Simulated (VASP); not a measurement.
# CoGe2 (Fd-3m) in VASP: relaxation of cell and atoms with r2SCAN

Aim: the relaxation of cell and atoms of CoGe2 with r2SCAN.

Program: VASP 6.6.1. These are calculated values, not measurements. Logs are shortened: lines on timing, memory, paths and dates and some standing lists are left out, and cuts for length are marked.

### Step 1. The cell of the first run

The structure is cubic, space group Fd-3m (No. 227). Conventional cell: a = 6.982 Å, b = 6.982 Å, c = 6.982 Å, α = 90.00°, β = 90.00°, γ = 90.00°. Co (site symmetry -43m) has 12 Ge at 2.89 Å and 4 Co at 3.02 Å within 3.8 Å. Ge (site symmetry -3m) has 6 Ge at 2.47 Å and 6 Co at 2.89 Å within 3.3 Å.

### Step 2. Relaxation of cell and atoms, r2SCAN, collinear spin, ferromagnetic start

The input, POSCAR:

```
CoGe2
1.0
    0.0000000000      3.4912188931      3.4912188931
    3.4912188931      0.0000000000      3.4912188931
    3.4912188931      3.4912188931      0.0000000000
Co Ge
2 4
Direct
    0.0000000000      0.0000000000      0.0000000000
    0.2500000000      0.2500000000      0.2500000000
    0.6250000000      0.6250000000      0.6250000000
    0.1250000000      0.6250000000      0.6250000000
    0.6250000000      0.6250000000      0.1250000000
    0.6250000000      0.1250000000      0.6250000000
```

The input, INCAR.step1:

```
SYSTEM = CoGe2
ALGO = Normal ; EDIFF = 1E-4
ENCUT = 600 ; GGA = PE
ISMEAR = 0 ; ISPIN = 2
LASPH = .TRUE. ; LCHARG = .FALSE.
LMAXMIX = 4 ; LREAL = .FALSE.
LWAVE = .TRUE. ; MAGMOM = 1.89 1.89 0 0 0 0
NELM = 150 ; PREC = Accurate
SIGMA = 0.1
```

The input, INCAR.step2:

```
SYSTEM = CoGe2
ALGO = Normal ; EDIFF = 1E-6
EDIFFG = -0.04 ; ENCUT = 600
IBRION = 2 ; ISIF = 3
ISMEAR = 0 ; ISPIN = 2
ISTART = 1 ; LASPH = .TRUE.
LCHARG = .FALSE. ; LMAXMIX = 4
LMIXTAU = .TRUE. ; LORBIT = 11
LREAL = .FALSE. ; LWAVE = .FALSE.
MAGMOM = 1.89 1.89 0 0 0 0 ; METAGGA = R2SCAN
NELM = 150 ; NSW = 90
PREC = Accurate ; SIGMA = 0.1
```

The input, KPOINTS:

```
k-points
0
G
  4 4 4
  0 0 0
```

Potentials or basis: VASP PAW PBE potentials, release 64 (Co, Ge_d).

Launch:

```
$ cat potpaw_PBE.64/Co/POTCAR potpaw_PBE.64/Ge_d/POTCAR > POTCAR
$ cp INCAR.step1 INCAR
$ mpirun -np 1 vasp_std > vasp.out
$ cp INCAR.step2 INCAR
$ mpirun -np 1 vasp_std > vasp.out
```

OUTCAR:

```text
SYSTEM = CoGe2
   EDIFF = 1E-6
   EDIFFG = -0.04
   ENCUT = 600
   IBRION = 2
   ISIF = 3
   ISMEAR = 0
   ISPIN = 2
   ISTART = 1
   LASPH = .TRUE.
   LORBIT = 11
   LREAL = .FALSE.
   METAGGA = R2SCAN
   NELM = 150
   NSW = 90
   PREC = Accurate

 ion  position               nearest neighbor table
   1  0.000  0.000  0.000-   4 2.89   5 2.89   6 2.89   3 2.89   4 2.89   5 2.89   3 2.89   4 2.89
                             6 2.89   3 2.89   5 2.89   6 2.89   2 3.02   2 3.02   2 3.02   2 3.02
   2  0.250  0.250  0.250-   4 2.89   5 2.89   6 2.89   3 2.89   4 2.89   6 2.89   3 2.89   4 2.89
                             5 2.89   3 2.89   5 2.89   6 2.89   1 3.02   1 3.02   1 3.02   1 3.02
   3  0.625  0.625  0.625-   4 2.47   5 2.47   6 2.47   5 2.47   6 2.47   4 2.47   1 2.89   2 2.89
                             1 2.89   2 2.89   1 2.89   2 2.89
   4  0.125  0.625  0.625-   3 2.47   5 2.47   6 2.47   3 2.47   5 2.47   6 2.47   1 2.89   2 2.89
                             2 2.89   1 2.89   2 2.89   1 2.89
   5  0.625  0.625  0.125-   3 2.47   3 2.47   4 2.47   6 2.47   6 2.47   4 2.47   1 2.89   2 2.89
                             1 2.89   2 2.89   1 2.89   2 2.89
   6  0.625  0.125  0.625-   3 2.47   5 2.47   3 2.47   4 2.47   5 2.47   4 2.47   1 2.89   2 2.89
                             1 2.89   2 2.89   1 2.89   2 2.89

  LATTYP: Found a face centered cubic cell.
 ALAT       =     6.9824377862

  Lattice vectors:

 A1 = (   0.0000000000,   3.4912188931,   3.4912188931)
 A2 = (   3.4912188931,   0.0000000000,   3.4912188931)
 A3 = (   3.4912188931,   3.4912188931,   0.0000000000)

Analysis of symmetry for initial positions (statically):
=====================================================================
 Subroutine PRICEL returns:
 Original cell was already a primitive cell.

 Routine SETGRP: Setting up the symmetry group for a
 face centered cubic supercell.

 Subroutine GETGRP returns: Found 48 space group operations
 (whereof 24 operations were pure point group operations)
 out of a pool of 48 trial point group operations.

The static configuration has the point symmetry T_d .
 The point group associated with its full space group is O_h .

Analysis of symmetry for dynamics (positions and initial velocities):
=====================================================================
 Subroutine PRICEL returns:
 Original cell was already a primitive cell.

 Routine SETGRP: Setting up the symmetry group for a
 face centered cubic supercell.

 Subroutine GETGRP returns: Found 48 space group operations
 (whereof 24 operations were pure point group operations)
 out of a pool of 48 trial point group operations.

The dynamic configuration has the point symmetry T_d .
 The point group associated with its full space group is O_h .

Analysis of structural, dynamic, and magnetic symmetry:
=====================================================================
 Subroutine PRICEL returns:
 Original cell was already a primitive cell.

 Routine SETGRP: Setting up the symmetry group for a
 face centered cubic supercell.

 Subroutine GETGRP returns: Found 48 space group operations
 (whereof 24 operations were pure point group operations)
 out of a pool of 48 trial point group operations.

The overall configuration has the point symmetry T_d .
 The point group associated with its full space group is O_h .

 Subroutine INISYM returns: Found 48 space group operations
 (whereof 24 operations are pure point group operations),
 and found     1 'primitive' translations

----------------------------------------------------------------------------------------

                                     Primitive cell

  volume of cell :      85.1062

  direct lattice vectors                    reciprocal lattice vectors
     0.000000000  3.491218893  3.491218893    -0.143216457  0.143216457  0.143216457
     3.491218893  0.000000000  3.491218893     0.143216457 -0.143216457  0.143216457
     3.491218893  3.491218893  0.000000000     0.143216457  0.143216457 -0.143216457

  length of vectors
     4.937329108  4.937329108  4.937329108     0.248058180  0.248058180  0.248058180

  position of ions in fractional coordinates (direct lattice)
[... 29 lines left out ...]
     0.035804114  0.035804114 -0.035804114     0.000000000  0.000000000  0.250000000

  Length of vectors
     0.062014545  0.062014545  0.062014545

  Shift w.r.t. Gamma in fractional coordinates (k-lattice)
     0.000000000  0.000000000  0.000000000

 Subroutine IBZKPT returns following result:
 ===========================================

 Found      8 irreducible k-points:

 Following reciprocal coordinates:
            Coordinates               Weight
  0.000000  0.000000  0.000000      1.000000
  0.250000  0.000000  0.000000      8.000000
  0.500000  0.000000  0.000000      4.000000
  0.250000  0.250000  0.000000      6.000000
  0.500000  0.250000  0.000000     24.000000
 -0.250000  0.250000  0.000000     12.000000
  0.500000  0.500000  0.000000      3.000000
 -0.250000  0.500000  0.250000      6.000000
   k-points           NKPTS =      8   k-points in BZ     NKDIM =      8   number of bands    NBANDS=     46
   number of dos      NEDOS =    301   number of ions     NIONS =      6
   total plane-waves  NPLWV =  64000
   dimension x,y,z NGX =    40 NGY =   40 NGZ =   40
   dimension x,y,z NGXF=    80 NGYF=   80 NGZF=   80
   ions per type =               2   4
   NGX,Y,Z   is equivalent  to a cutoff of  13.47, 13.47, 13.47 a.u.
   NGXF,Y,Z  is equivalent  to a cutoff of  26.94, 26.94, 26.94 a.u.
 SYSTEM =  CoGe2
   PREC   = accura    normal or accurate (medium, high low for compatibility)
   ISTART =      1    job   : 0-new  1-cont  2-samecut
   ICHARG =      0    charge: 1-file 2-atom 10-const
   ISPIN  =      2    spin polarized calculation?
   LNONCOLLINEAR =      F non collinear calculations
   LSORBIT =      F    spin-orbit coupling
   LASPH  =      T    aspherical Exc in radial PAW
   ENCUT  =  600.0 eV  44.10 Ry    6.64 a.u.   9.86  9.86  9.86*2*pi/ulx,y,z
   NELM   =    150;   NELMIN=  2; NELMDL=  0     # of ELM steps
   EDIFF  = 0.1E-05   stopping-criterion for ELM
   LREAL  =      F    real-space projection
   EDIFFG = -.4E-01   stopping-criterion for IOM
   NSW    =     90    number of steps for IOM
   IBRION =      2    ionic relax: 0-MD 1-quasi-New 2-CG
   NFREE  =      1    steps in history (QN), initial steepest desc. (CG)
   ISIF   =      3    stress and relaxation
   ISYM   =      2    0-nonsym 1-usesym 2-fastsym
   POTIM  = 0.5000    time-step for ionic-motion
   TEBEG  =    0.0;   TEEND  =   0.0 temperature during run
   PSTRESS=    0.0 pullay stress
   NELECT =      74.0000    total number of electrons
   NUPDOWN=      -1.0000    fix difference up-down
   EMIN   =  10.00;   EMAX   =-10.00  energy-range for DOS
   EFERMI =   0.00;   METHOD = LEGACY
   ISMEAR =     0;   SIGMA  =   0.10  broadening in eV -4-tet -1-fermi 0-gaus
   EFERMI_NEDOS =   21; number of points for ismear=-14 and -15
   IALGO  =     38    algorithm
   IMIX   =      4    mixing-type and parameters
     AMIX     =   0.40;   BMIX     =  1.00
     AMIX_MAG =   1.60;   BMIX_MAG =  1.00
  volume/ion in A,a.u.               =      14.18        95.72
  Fermi-wavevector in a.u.,A,eV,Ry     =   1.562542  2.952776 33.219128  2.441537
  Thomas-Fermi vector in A             =   2.665445
   LORBIT       =     11    0 simple, 1 ext, 2 COOP (PROOUT), +10 PAW based schemes
   METAGGA = R2SCAN    functional components
   LHFCALC =     F    Hartree Fock is set to
   AEXX    =    0.0000 exact exchange contribution
   IVDW    =     0    specifies the selected vdW correction
   LEPSILON=     F    determine dielectric tensor
   LRPA    =     F    only Hartree local field effects (RPA)
 conjugate gradient relaxation of ions
 spin polarized calculation
 Gauss-broadening in eV      SIGMA  =   0.10
  energy-cutoff  :      600.00
  volume of cell :       85.11
 maximum number of plane-waves:      2874
   NGX = 19   NGY = 19   NGZ = 19

--------------------------------------- Ionic step        1  -------------------------------------------

 number of electron      73.9999948 magnetization       2.9735611

 Free energy of the ion-electron system (eV)
  ---------------------------------------------------
  ext. energy  EPLUGINS =         0.00000000
  ---------------------------------------------------
  free energy    TOTEN  =       -75.32815722 eV

  energy without entropy =      -75.31080376  energy(sigma->0) =      -75.31948049

------------------------ aborting loop because EDIFF is reached ----------------------------------------

  FORCE on cell =-STRESS in cart. coord.  units (eV):
  Direction    XX          YY          ZZ          XY          YZ          ZX
  --------------------------------------------------------------------------------------
  -------------------------------------------------------------------------------------
  Total        9.7459448      9.7459448      9.7459448      0.0000000     -0.0000000      0.0000000
  in kB      183.4734784    183.4734784    183.4734784      0.0000000     -0.0000000      0.0000000
  external PRESSURE =     183.4734784 kB  Pullay stress =       0.0000000 kB
[... 67 lines left out ...]
--------------------------------------- Ionic step        3  -------------------------------------------

 number of electron      73.9999938 magnetization      -3.1070335

 Free energy of the ion-electron system (eV)
  ---------------------------------------------------
  ext. energy  EPLUGINS =         0.00000000
  ---------------------------------------------------
  free energy    TOTEN  =       -76.04902984 eV

  energy without entropy =      -76.02562393  energy(sigma->0) =      -76.03732689

 E-fermi :   7.7741     XC(G=0): -12.7180

 val. band max:        7.7298631386   @ k =   0.2500   0.0000   0.0000
 cond. band min:       7.7753893701   @ k =  -0.2500   0.2500   0.0000
 fundamental gap:      0.0455262315
 Fermi energy:         7.7740537617

 spin component 1

 k-point     1 :       0.0000    0.0000    0.0000
  band No.  band energies     occupation
      1     -18.5475      1.00000
      2     -18.4280      1.00000
      3     -18.4280      1.00000
      4     -18.4280      1.00000
      5     -18.4085      1.00000
      6     -18.4085      1.00000
[... 381 lines left out ...]
     45      13.4239      0.00000
     46      13.4244      0.00000
 Fermi energy:         7.7740537617

 spin component 2

 k-point     1 :       0.0000    0.0000    0.0000
  band No.  band energies     occupation
      1     -18.5361      1.00000
      2     -18.4117      1.00000
      3     -18.4117      1.00000
      4     -18.4117      1.00000
      5     -18.3948      1.00000
      6     -18.3948      1.00000
[... 414 lines left out ...]
  FREE ENERGIE OF THE ION-ELECTRON SYSTEM (eV)
  ---------------------------------------------------
  free  energy   TOTEN  =       -76.0490298442 eV

  energy  without entropy=      -76.0256239346  energy(sigma->0) =      -76.03732689

 reached required accuracy - stopping structural energy minimisation

 total charge

# of ion       s       p       d       tot
------------------------------------------
    1        0.301   0.203   7.262   7.766
    2        0.301   0.203   7.262   7.766
    3        1.200   1.081  10.081  12.362
    4        1.200   1.081  10.081  12.362
    5        1.200   1.081  10.081  12.362
    6        1.200   1.081  10.081  12.362
--------------------------------------------------
tot          5.402   4.728  54.849  64.979

 magnetization (x)

# of ion       s       p       d       tot
------------------------------------------
    1        0.005   0.011  -1.876  -1.860
    2        0.005   0.011  -1.876  -1.860
    3        0.007   0.033   0.013   0.053
    4        0.007   0.033   0.013   0.053
    5        0.007   0.033   0.013   0.053
    6        0.007   0.033   0.013   0.053
--------------------------------------------------
tot          0.039   0.152  -3.699  -3.508
```

It took 31 min on 1 thread of Oxide Virtual Turin-like, shared host; peak memory 0.32 GiB.

Results:

```yaml
Free_energy: -76.0490 eV
Relaxed_volume: 16.60 Å³/atom
Relaxed_cell: a = 5.203 Å, b = 5.203 Å, c = 5.203 Å, α = 60.00°, β = 60.00°, γ = 60.00°
Space_group_after_relaxing_to_0.1_Å: Fd-3m (No. 227)
Energy_gained_by_relaxing: 120.1 meV/atom
Ionic_steps: 3
Pressure_after_relaxing: -0.1 GPa
Net_moment: -3.11 μB per cell
Site_moments: Co -1.86; Ge +0.05 μB
Valence_electrons_inside_the_program's_atomic_spheres: Co 7.77; Ge 12.36
```

Step by step:
| step | energy change (eV) | largest force (eV/Å) | pressure (GPa) | volume (Å³) |
| --- | --- | --- | --- | --- |
| 1 | 0.0000 | 0.0000 | 18.35 | 85.11 |
| 2 | -0.6122 | 0.0000 | -4.65 | 106.72 |
| 3 | -0.7209 | 0.0000 | -0.06 | 99.59 |

Final structure:
```
CELL_PARAMETERS angstrom
0.00000 3.67901 3.67901
3.67901 0.00000 3.67901
3.67901 3.67901 0.00000
ATOMIC_POSITIONS crystal
Co 0.00000 0.00000 0.00000
Co 0.25000 0.25000 0.25000
Ge 0.62500 0.62500 0.62500
Ge 0.12500 0.62500 0.62500
Ge 0.62500 0.62500 0.12500
Ge 0.62500 0.12500 0.62500
```

Levels at points of the mesh, in eV from the Fermi level:
Spin up:
| k point | band 32 | band 33 | band 34 | band 35 | band 36 | band 37 | band 38 | band 39 |
| --- | --- | --- | --- | --- | --- | --- | --- | --- |
| (0.00, 0.00, 0.00) | -0.87 | -0.87 | -0.10 | -0.10 | -0.10 | 0.82 | 0.82 | 0.98 |
| (0.50, 0.00, 0.00) | -1.03 | -0.66 | -0.66 | -0.23 | -0.23 | 0.22 | 0.39 | 0.74 |
| (0.50, 0.50, 0.00) | -0.55 | -0.52 | -0.52 | 0.13 | 0.13 | 1.11 | 1.11 | 1.46 |
Spin down:
```
           k point  band 36  band 37  band 38  band 39  band 40  band 41
(0.00, 0.00, 0.00)    -2.10    -2.10    -2.10    -1.71     0.03     0.03
(0.50, 0.00, 0.00)    -1.98    -1.98    -0.15     0.63     0.87     1.07
(0.50, 0.50, 0.00)    -2.38     0.83     0.83     0.96     0.96     1.28
```

Caveat: the k points lie up to 0.37 Å⁻¹ apart in the final cell; the volume moved by over 15 % at a fixed basis, so the end points are rough; the PAW data sets were made with another functional, which shifts forces and pressure a little.
